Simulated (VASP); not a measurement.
VASP runs on SiOs (space group P2_13) share one base input (LDA (Ceperley-Alder, Perdew-Zunger), plane waves, VASP's LDA PAW potentials (set 64)) and change the settings named in each case.

POSCAR:
```
SiOs
1
    4.7659900000     0.0000000000     0.0000000000
    0.0000000000     4.7659900000     0.0000000000
    0.0000000000     0.0000000000     4.7659900000
Si Os
4 4
Direct
  0.1647600000   0.3352400000   0.6647600000
  0.3352400000   0.6647600000   0.1647600000
  0.6647600000   0.1647600000   0.3352400000
  0.8352400000   0.8352400000   0.8352400000
  0.8771700000   0.6228300000   0.3771700000
  0.6228300000   0.3771700000   0.8771700000
  0.3771700000   0.8771700000   0.6228300000
  0.1228300000   0.1228300000   0.1228300000
```

### INCAR
```
ALGO = Normal
EDIFF = 1E-6
ENCUT = 300
ISIF = 2
ISMEAR = 0
LASPH = T
LCHARG = F
LMAXMIX = 6
LREAL = F
LWAVE = F
NELM = 100
PREC = Accurate
SIGMA = 0.01
SYSTEM = SiOs
```

File KPOINTS:
```
K-points
0
gamma
6 6 6
0 0 0
```

POTCAR, in this order: Si Os (LDA.64 set). Program: vasp_std.

```
change                                                                                                                                                                                      E(σ→0) (eV/atom)  pressure (GPa)  largest force (eV/Å)
------------------------------------------------------------------------------------------------------------------------------------------------------------------------------------------  ----------------  --------------  --------------------
base run                                                                                                                                                                                             -9.6964           -6.99                 0.047
GGA = PS, POTCAR Si Os (PBE.64 set)                                                                                                                                                                  -9.3994           -2.26                 0.138
GGA_COMPAT = .FALSE., LNONCOLLINEAR = .TRUE., LSORBIT = .TRUE., MAGMOM = 0.0 0.0 0.0 0.0 0.0 0.0 0.0 0.0 0.0 0.0 0.0 0.0 0.0 0.0 0.0 0.0 0.0 0.0 0.0 0.0 0.0 0.0 0.0 0.0, program vasp_ncl           -9.8241           -7.18                 0.030
KPOINTS 3×3×3 Γ-centred mesh                                                                                                                                                                         -9.6977           -6.98                 0.022
```
 Energies of different potentials or functionals have different zeros.  Unless said otherwise, spin-orbit coupling is left out, though it shifts the bands of the heavy elements here. At 300 eV the pressure can carry a Pulay error.

Left out are runs that ran out of time, are held back, or changed the cell or the kind of run, fixed moments of cells without a moment, rows past the twelfth, gaps on odd meshes, pressures of charged cells and columns that move by less than the noise.

The structure comes from a computed database's SiOs entry; how it stands against other phases isn't given here. The cell was not relaxed at this level.
